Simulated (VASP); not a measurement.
# YP (Pm-3m) in VASP: a series of runs

Aim: see how the results for YP move with the level of theory and the settings. Levels: PBE, PBE-based screened hybrid with 75 % exact exchange. Tasks: single point.

Program: VASP 6.6.1. These are calculated values, not measurements. Logs are shortened: lines on timing, memory, paths and dates and some standing lists are left out, and cuts for length are marked.

### 1 The cell of the first run

The structure is cubic, space group Pm-3m (No. 221). The conventional cell has a = 3.476 Å, b = 3.476 Å, c = 3.476 Å, α = 90.00°, β = 90.00°, γ = 90.00°. Y (site symmetry m-3m) has 8 P at 3.01 Å and 6 Y at 3.48 Å within 4.0 Å. P (site symmetry m-3m) has 8 Y at 3.01 Å and 6 P at 3.48 Å within 4.0 Å.

### 2 Single point, PBE, collinear spin, zero start

INCAR

```
PREC = Accurate
ENCUT = 500
EDIFF = 1E-6
ISMEAR = -1
SIGMA = 0.02
LREAL = False
LASPH = True
NELM = 200
ALGO = Normal
ISIF = 2
LWAVE = False
LCHARG = True
ISPIN = 2
MAGMOM = 0 0
LORBIT = 11
LMAXMIX = 4
GGA = PE
LELF = True
LVHAR = True
NBANDS = 19
GGA_COMPAT = False
```

KPOINTS

```
Automatic mesh
0
Gamma
  6 6 6
```

POSCAR

```
YP
1.0
    3.4760620265      0.0000000000      0.0000000000
    0.0000000000      3.4760620265      0.0000000000
    0.0000000000      0.0000000000      3.4760620265
Y P
1 1
Direct
    0.0000000000      0.0000000000      0.0000000000
    0.5000000000      0.5000000000      0.5000000000
```

Potentials or basis: VASP PAW PBE potentials, release 64 (Y_sv, P).

On the command line:

```sh
cat potpaw_PBE.64/Y_sv/POTCAR potpaw_PBE.64/P/POTCAR > POTCAR
mpirun -np 1 vasp_std > vasp.out
```

OUTCAR:

```text
PREC = Accurate
   ENCUT = 500
   EDIFF = 1E-6
   ISMEAR = -1
   LREAL = False
   LASPH = True
   NELM = 200
   ISIF = 2
   ISPIN = 2
   LORBIT = 11
   GGA = PE

 ion  position               nearest neighbor table
   1  0.000  0.000  0.000-   2 3.01   2 3.01   2 3.01   2 3.01   2 3.01   2 3.01   2 3.01   2 3.01

   2  0.500  0.500  0.500-   1 3.01   1 3.01   1 3.01   1 3.01   1 3.01   1 3.01   1 3.01   1 3.01

  LATTYP: Found a simple cubic cell.
 ALAT       =     3.4760620265

  Lattice vectors:

 A1 = (   3.4760620265,   0.0000000000,   0.0000000000)
 A2 = (   0.0000000000,   3.4760620265,   0.0000000000)
 A3 = (   0.0000000000,   0.0000000000,   3.4760620265)

Analysis of symmetry for initial positions (statically):
=====================================================================
 Subroutine PRICEL returns:
 Original cell was already a primitive cell.

 Routine SETGRP: Setting up the symmetry group for a
 simple cubic supercell.

 Subroutine GETGRP returns: Found 48 space group operations
 (whereof 48 operations were pure point group operations)
 out of a pool of 48 trial point group operations.

The static configuration has the point symmetry O_h .

Analysis of symmetry for dynamics (positions and initial velocities):
=====================================================================
 Subroutine PRICEL returns:
 Original cell was already a primitive cell.

 Routine SETGRP: Setting up the symmetry group for a
 simple cubic supercell.

 Subroutine GETGRP returns: Found 48 space group operations
 (whereof 48 operations were pure point group operations)
 out of a pool of 48 trial point group operations.

The dynamic configuration has the point symmetry O_h .

Analysis of structural, dynamic, and magnetic symmetry:
=====================================================================
 Subroutine PRICEL returns:
 Original cell was already a primitive cell.

 Routine SETGRP: Setting up the symmetry group for a
 simple cubic supercell.

 Subroutine GETGRP returns: Found 48 space group operations
 (whereof 48 operations were pure point group operations)
 out of a pool of 48 trial point group operations.

The overall configuration has the point symmetry O_h .

 Subroutine INISYM returns: Found 48 space group operations
[... 113 lines left out ...]
  volume/ion in A,a.u.               =      21.00       141.72
  Fermi-wavevector in a.u.,A,eV,Ry     =   1.186754  2.242640 19.162236  1.408385
  Thomas-Fermi vector in A             =   2.322920
   LORBIT       =     11    0 simple, 1 ext, 2 COOP (PROOUT), +10 PAW based schemes
   GGA     = PE    functional components
   LHFCALC =     F    Hartree Fock is set to
   AEXX    =    0.0000 exact exchange contribution
   IVDW    =     0    specifies the selected vdW correction
   LEPSILON=     F    determine dielectric tensor
   LRPA    =     F    only Hartree local field effects (RPA)
 spin polarized calculation
  energy-cutoff  :      500.00
  volume of cell :       42.00
 maximum number of plane-waves:      1081
 NGX is ok and might be reduce to    28
   NGX = 13   NGY = 13   NGZ = 13

 number of electron      16.0000000 magnetization       0.0000237

 number of electron      16.0000000 magnetization      -0.0000008

 Free energy of the ion-electron system (eV)
  ---------------------------------------------------
  ext. energy  EPLUGINS =         0.00000000
  ---------------------------------------------------
  free energy    TOTEN  =       -13.99403866 eV

  energy without entropy =      -13.99321617  energy(sigma->0) =      -13.99362741

 E-fermi :   5.8189     XC(G=0): -10.5497

 val. band max:        5.6925447506   @ k =   0.3333   0.3333   0.0000
 cond. band min:       5.8694130449   @ k =   0.5000   0.5000   0.1667
 fundamental gap:      0.1768682943
 Fermi energy:         5.8188773860

 spin component 1

 k-point     1 :       0.0000    0.0000    0.0000
  band No.  band energies     occupation
      1     -37.1045      1.00000
      2     -16.9173      1.00000
      3     -16.9173      1.00000
      4     -16.9173      1.00000
      5      -5.4424      1.00000
      6       4.9072      1.00000
[... 416 lines left out ...]
      5      -2.3110      1.00000
      6       1.4981      1.00000
[... 11 lines left out ...]
     18      22.5853      0.00000
     19      22.5853      0.00000
 Fermi energy:         5.8188773860

 spin component 2

 k-point     1 :       0.0000    0.0000    0.0000
  band No.  band energies     occupation
      1     -37.1045      1.00000
      2     -16.9173      1.00000
      3     -16.9173      1.00000
      4     -16.9173      1.00000
      5      -5.4424      1.00000
      6       4.9072      1.00000
[... 417 lines left out ...]
      6       1.4981      1.00000
[... 11 lines left out ...]
     18      22.5853      0.00000
     19      22.5853      0.00000

------------------------ aborting loop because EDIFF is reached ----------------------------------------

  FORCE on cell =-STRESS in cart. coord.  units (eV):
  Direction    XX          YY          ZZ          XY          YZ          ZX
  --------------------------------------------------------------------------------------
  -------------------------------------------------------------------------------------
  Total       -0.0621405     -0.0621405     -0.0621405      0.0000000      0.0000000     -0.0000000
  in kB       -2.3704054     -2.3704054     -2.3704054      0.0000000      0.0000000     -0.0000000
  external PRESSURE =      -2.3704054 kB  Pullay stress =       0.0000000 kB

 VOLUME and BASIS-vectors are now :
 -----------------------------------------------------------------------------
  energy-cutoff  :      500.00
  volume of cell :       42.00
      direct lattice vectors                 reciprocal lattice vectors
     3.476062027  0.000000000  0.000000000     0.287681863  0.000000000  0.000000000
     0.000000000  3.476062027  0.000000000     0.000000000  0.287681863  0.000000000
     0.000000000  0.000000000  3.476062027     0.000000000  0.000000000  0.287681863

 POSITION                                       TOTAL-FORCE (eV/Angst)
 -----------------------------------------------------------------------------------
      0.00000      0.00000      0.00000         0.000000      0.000000      0.000000
      1.73803      1.73803      1.73803         0.000000      0.000000      0.000000
 -----------------------------------------------------------------------------------
    total drift:                               -0.000000      0.000000      0.000000

  FREE ENERGIE OF THE ION-ELECTRON SYSTEM (eV)
  ---------------------------------------------------
  free  energy   TOTEN  =       -13.9940386552 eV

  energy  without entropy=      -13.9932161726  energy(sigma->0) =      -13.99362741

 total charge

# of ion       s       p       d       f       tot
--------------------------------------------------
    1        2.180   6.313   0.973   0.045   9.510
    2        1.038   1.488   0.000   0.000   2.526
--------------------------------------------------
tot          3.217   7.801   0.973   0.045  12.036

 magnetization (x)

# of ion       s       p       d       f       tot
--------------------------------------------------
    1        0.000   0.000  -0.000  -0.000   0.000
    2       -0.000  -0.000   0.000   0.000  -0.000
--------------------------------------------------
tot          0.000   0.000  -0.000  -0.000   0.000
```

OSZICAR:

```text
N       E                     dE             d eps       ncg     rms          rms(c)
DAV:   1     0.454841792374E+02    0.45484E+02   -0.71764E+03  1520   0.776E+02
DAV:   2    -0.130027626774E+02   -0.58487E+02   -0.55155E+02  1969   0.176E+02
DAV:   3    -0.153885199642E+02   -0.23858E+01   -0.23537E+01  1969   0.247E+01
DAV:   4    -0.154296427608E+02   -0.41123E-01   -0.41061E-01  1854   0.330E+00
DAV:   5    -0.154304588637E+02   -0.81610E-03   -0.81607E-03  1808   0.400E-01    0.236E+01
DAV:   6    -0.140393667130E+02    0.13911E+01   -0.75894E-01  1634   0.632E+00    0.192E+01
DAV:   7    -0.139997642487E+02    0.39602E-01   -0.19549E-01  2000   0.260E+00    0.103E+01
DAV:   8    -0.139958626314E+02    0.39016E-02   -0.57213E-02  1905   0.107E+00    0.978E-01
DAV:   9    -0.139940875804E+02    0.17751E-02   -0.36819E-03  1728   0.307E-01    0.310E-01
DAV:  10    -0.139940620096E+02    0.25571E-04   -0.54941E-04  1683   0.187E-01    0.137E-01
DAV:  11    -0.139940456351E+02    0.16374E-04   -0.79399E-05  1767   0.534E-02    0.483E-02
DAV:  12    -0.139940390827E+02    0.65524E-05   -0.21526E-05  1677   0.339E-02    0.328E-02
DAV:  13    -0.139940386552E+02    0.42755E-06   -0.23723E-06  1728   0.101E-02
   1 F= -.13994039E+02 E0= -.13993627E+02  d E =-.822483E-03  mag=     0.0000
```

Wall time 36 s (1 thread of Intel Xeon Platinum 8488C (Sapphire Rapids), shared host); peak memory 0.19 GiB.

What came out:

```
Free energy                                           : -13.9940 eV
Pressure                                              : -0.2 GPa
Band gap on the k mesh                                : zero (filled and empty bands overlap)
Net moment                                            : 0.00 μB per cell
Valence electrons inside the program's atomic spheres : Y 9.51; P 2.53
```

Caveat: the structure was generated, so it needn't be the stable form of YP; semilocal functionals underestimate gaps, and a narrow one can read as zero.

### 3 Single point, PBE

INCAR

```
SYSTEM = YP
  PREC = Accurate
  ENCUT = 500
  EDIFF = 1E-6
  ISMEAR = -1
  SIGMA = 0.02
  LREAL = .FALSE.
  LASPH = .TRUE.
  NELM = 120
  ALGO = Normal
  ISIF = 2
  LWAVE = .FALSE.
  LCHARG = .TRUE.
  GGA = PE
  LELF = .TRUE.
  LVHAR = .TRUE.
  ISYM = 0
  NBANDS = 15
  GGA_COMPAT = .FALSE.
```

KPOINTS

```
Automatic mesh
0
Gamma
  6 6 6
  0 0 0.5
```

POSCAR is that of step 2.

Potentials or basis: VASP PAW PBE potentials, release 64 (Y_sv, P).

On the command line:

```sh
cat potpaw_PBE.64/Y_sv/POTCAR potpaw_PBE.64/P/POTCAR > POTCAR
mpirun -np 1 vasp_std > vasp.out
```

It took 3 min on 1 thread of Intel Xeon Platinum 8488C (Sapphire Rapids), shared host; peak memory 0.34 GiB.

It converged, with:

| Property | Result |
| --- | --- |
| Free energy | -14.0042 eV |
| Pressure | -0.3 GPa |
| Band gap on the k mesh | zero (bands 8 and 9 overlap by 0.47 eV) |

Levels at points of the mesh, in eV from the Fermi level:
```csv
k point,band 6,band 7,band 8,band 9,band 10,band 11
"(0.00, 0.00, 0.08)",-1.34,-0.82,0.05,0.05,0.37,3.97
```

Caveat: the structure was generated, so it needn't be the stable form of YP; semilocal functionals underestimate gaps, and a narrow one can read as zero.

### 4 Single point, PBE-based screened hybrid with 75 % exact exchange

POSCAR is that of step 3.

INCAR.step1

```
  PREC = Accurate
  ENCUT = 400
  EDIFF = 1E-5
  ISMEAR = -1
  SIGMA = 0.02
  LREAL = False
  LASPH = True
  NELM = 120
  ALGO = Normal
  ISIF = 2
  LWAVE = True
  LCHARG = False
  NBANDS = 15
  GGA = PE
  GGA_COMPAT = False
```

INCAR.step2

```
  PREC = Accurate
  ENCUT = 400
  EDIFF = 1E-6
  ISMEAR = -1
  SIGMA = 0.02
  LREAL = False
  LASPH = True
  NELM = 120
  ALGO = Normal
  ISIF = 2
  LWAVE = False
  LCHARG = False
  GGA = PE
  LHFCALC = True
  AEXX = 0.75
  HFSCREEN = 0.3
  PRECFOCK = Normal
  NBANDS = 15
  ISTART = 1
  GGA_COMPAT = False
```

KPOINTS

```
Automatic mesh
0
Gamma
  4 4 4
```

Potentials or basis: VASP PAW PBE potentials, release 64 (Y_sv, P).

On the command line:

```sh
cat potpaw_PBE.64/Y_sv/POTCAR potpaw_PBE.64/P/POTCAR > POTCAR
cp INCAR.step1 INCAR
mpirun -np 1 vasp_std > vasp.out
cp INCAR.step2 INCAR
mpirun -np 1 vasp_std > vasp.out
```

OUTCAR:

```text
PREC = Accurate
   ENCUT = 400
   EDIFF = 1E-6
   ISMEAR = -1
   LREAL = False
   LASPH = True
   NELM = 120
   ISIF = 2
   GGA = PE
   LHFCALC = True
   AEXX = 0.75
   HFSCREEN = 0.3
   PRECFOCK = Normal
   ISTART = 1

 ion  position               nearest neighbor table
   1  0.000  0.000  0.000-   2 3.01   2 3.01   2 3.01   2 3.01   2 3.01   2 3.01   2 3.01   2 3.01

   2  0.500  0.500  0.500-   1 3.01   1 3.01   1 3.01   1 3.01   1 3.01   1 3.01   1 3.01   1 3.01

  LATTYP: Found a simple cubic cell.
 ALAT       =     3.4760620265

  Lattice vectors:

 A1 = (   3.4760620265,   0.0000000000,   0.0000000000)
 A2 = (   0.0000000000,   3.4760620265,   0.0000000000)
 A3 = (   0.0000000000,   0.0000000000,   3.4760620265)

Analysis of symmetry for initial positions (statically):
=====================================================================
 Subroutine PRICEL returns:
 Original cell was already a primitive cell.

 Routine SETGRP: Setting up the symmetry group for a
 simple cubic supercell.

 Subroutine GETGRP returns: Found 48 space group operations
[... 169 lines left out ...]
      3     -22.4721      2.00000
      4     -22.4721      2.00000
      5      -9.5500      2.00000
      6       5.2353      2.00000
      7       5.2353      2.00000
      8       5.2353      2.00000
      9       5.5697      1.99920
     10       5.5698      1.99920
     11      11.3078      0.00000
     12      11.3078      0.00000
     13      11.3078      0.00000
     14      11.3714      0.00000
[... 149 lines left out ...]
      2     -22.7740      2.00000
      3     -22.7740      2.00000
      4     -22.7740      2.00000
      5      -5.2856      2.00000
      6      -0.2320      2.00000
      7      -0.2320      2.00000
      8      -0.2320      2.00000
      9      10.7452      0.00000
     10      10.7453      0.00000
     11      10.7453      0.00000
     12      14.0698      0.00000
     13      14.0698      0.00000
     14      15.3394      0.00000
     15      15.3394      0.00000

------------------------ aborting loop because EDIFF is reached ----------------------------------------

  FORCE on cell =-STRESS in cart. coord.  units (eV):
  Direction    XX          YY          ZZ          XY          YZ          ZX
  --------------------------------------------------------------------------------------
  -------------------------------------------------------------------------------------
  Total       -0.4965402     -0.4965402     -0.4965402     -0.0000000     -0.0000000      0.0000000
  in kB      -18.9409801    -18.9409801    -18.9409801     -0.0000000     -0.0000000      0.0000000
  external PRESSURE =     -18.9409801 kB  Pullay stress =       0.0000000 kB

 VOLUME and BASIS-vectors are now :
 -----------------------------------------------------------------------------
  energy-cutoff  :      400.00
  volume of cell :       42.00
      direct lattice vectors                 reciprocal lattice vectors
     3.476062027  0.000000000  0.000000000     0.287681863  0.000000000  0.000000000
     0.000000000  3.476062027  0.000000000     0.000000000  0.287681863  0.000000000
     0.000000000  0.000000000  3.476062027     0.000000000  0.000000000  0.287681863

 POSITION                                       TOTAL-FORCE (eV/Angst)
 -----------------------------------------------------------------------------------
      0.00000      0.00000      0.00000         0.000000      0.000000      0.000000
      1.73803      1.73803      1.73803         0.000000      0.000000      0.000000
 -----------------------------------------------------------------------------------
    total drift:                                0.000000      0.000000      0.000000

  FREE ENERGIE OF THE ION-ELECTRON SYSTEM (eV)
  ---------------------------------------------------
  free  energy   TOTEN  =       -19.2790651133 eV

  energy  without entropy=      -19.2778669065  energy(sigma->0) =      -19.27846601
```

OSZICAR.step1:

```text
N       E                     dE             d eps       ncg     rms          rms(c)
DAV:   1     0.346971783897E+02    0.34697E+02   -0.68456E+03   300   0.848E+02
DAV:   2    -0.136889237393E+02   -0.48386E+02   -0.45047E+02   412   0.174E+02
DAV:   3    -0.153169793674E+02   -0.16281E+01   -0.16153E+01   393   0.246E+01
DAV:   4    -0.153542757714E+02   -0.37296E-01   -0.37288E-01   401   0.378E+00
DAV:   5    -0.153551334798E+02   -0.85771E-03   -0.85770E-03   371   0.459E-01    0.234E+01
DAV:   6    -0.140057262243E+02    0.13494E+01   -0.14857E+00   342   0.784E+00    0.189E+01
DAV:   7    -0.139857638112E+02    0.19962E-01   -0.28520E-01   430   0.333E+00    0.937E+00
DAV:   8    -0.139953911408E+02   -0.96273E-02   -0.14464E-01   314   0.211E+00    0.858E-01
DAV:   9    -0.139721810501E+02    0.23210E-01   -0.41260E-02   307   0.130E+00    0.418E-01
DAV:  10    -0.139698703937E+02    0.23107E-02   -0.34030E-03   307   0.457E-01    0.317E-01
DAV:  11    -0.139699250843E+02   -0.54691E-04   -0.74329E-04   363   0.212E-01    0.297E-01
DAV:  12    -0.139699097910E+02    0.15293E-04   -0.83735E-05   321   0.793E-02    0.388E-02
DAV:  13    -0.139699083613E+02    0.14297E-05   -0.62396E-06   199   0.182E-02
   1 F= -.13969908E+02 E0= -.13965680E+02  d E =-.845633E-02
```

Run time: 6.1 min. Hardware: 1 thread of Intel Xeon Platinum 8488C (Sapphire Rapids), shared host; peak memory 0.25 GiB.

What came out:

* Free energy: -19.2791 eV
* Pressure: -1.9 GPa
* Band gap on the k mesh: zero (bands 8 and 9 overlap by 0.17 eV)

Caveat: the k points lie up to 0.45 Å⁻¹ apart; the structure was generated, so it needn't be the stable form of YP; the PAW data sets were made with another functional, which shifts forces and pressure a little.

### 5 Overview

| level | spin | k mesh | cutoff (eV) | grid for exact exchange (PRECFOCK) | share of exact exchange | screening parameter | gap on the mesh (eV) | pressure (GPa) |
| --- | --- | --- | --- | --- | --- | --- | --- | --- |
| PBE | collinear, zero start | 6 × 6 × 6 | 500 | - | - | - | none | -0.2 |
| PBE | off | 6 × 6 × 6, shifted | 500 | - | - | - | none | -0.3 |
| PBE-based screened hybrid with 75 % exact exchange | off | 4 × 4 × 4 | 400 | Normal | 0.75 | 0.3 1/Å | none | -1.9 |

Alike in all rows: task single point; potentials or basis VASP PAW PBE potentials, release 64 (Y_sv, P); cell as given; smearing fermi-dirac 0.02 eV.

Caveats: some runs use coarse meshes; the structure was generated, so it needn't be the stable form of YP; semilocal functionals underestimate gaps, and a narrow one can read as zero (at least some runs); the PAW data sets were made with another functional, which shifts forces and pressure a little (at least some runs).

Total energies depend on the potentials used, so only differences within one code and one set of settings carry meaning.

The gap in the log of VASP goes by the Fermi energy; the results here count the filled bands.